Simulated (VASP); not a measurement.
A convergence study with VASP on KNbO3 (space group P4mm): a few settings are varied, all else stays as given below, so the limit is that of these other settings.

```xyz
5
Lattice="4.0330 0.0000 0.0000 0.0000 4.0330 0.0000 0.0000 0.0000 4.1308" Properties=species:S:1:pos:R:3 pbc="T T T"
K      2.0165     2.0165     2.1152
Nb     0.0000     0.0000     0.0616
O      2.0165     0.0000     4.0240
O      0.0000     2.0165     4.0240
O      0.0000     0.0000     1.9483
```

All values below come from PBE GGA, VASP's PBE PAW potentials (set 64) (plane waves; VASP). The last row used: 400 eV cut-off, 13×13×13 Γ-centred mesh shifted by (0.5, 0.5, 0.5), Fermi-Dirac smearing of 0.010 eV, potentials K_sv Nb_sv O.

```csv
setting,E (eV/atom),pressure (GPa),largest force (eV/Å),irreducible k-points
2×2×2 mesh,(withheld),(withheld),(withheld),1
3×3×3 mesh,-7.7947,-7.44,0.443,6
4×4×4 mesh,-7.7850,-7.37,0.535,6
5×5×5 mesh,-7.7831,-7.41,0.553,18
6×6×6 mesh,-7.7834,-7.39,(withheld),18
7×7×6 mesh,-7.7835,-7.38,0.555,30
7×7×7 mesh,-7.7835,-7.38,0.555,40
8×8×8 mesh,-7.7835,-7.38,0.555,40
9×9×9 mesh,-7.7835,-7.38,0.555,75
10×10×9 mesh,-7.7834,-7.39,0.555,75
11×11×10 mesh,-7.7833,-7.40,0.555,105
12×12×12 mesh,-7.7834,-7.39,0.555,126
13×13×13 mesh,-7.7834,-7.39,0.555,196
```

Question: What belongs in the gaps?

Answer: 
- 6×6×6 mesh, largest force (eV/Å): 0.556
- 2×2×2 mesh, E (eV/atom): -7.8720
- 2×2×2 mesh, pressure (GPa): -7.87
- 2×2×2 mesh, largest force (eV/Å): 1.376

Left out are rungs that failed or repeat a setting and relaxations that didn't move; long series are thinned to 24 rows.

The structure comes from a computed database's KNbO3 entry (space group no. 99); how it stands against other phases isn't given here. The cell was not relaxed at this level, forces remain on its atoms. The pressures include the Pulay stress of the 400 eV cut-off, which a denser mesh doesn't remove, so they aren't the cell's pressure at a converged basis.
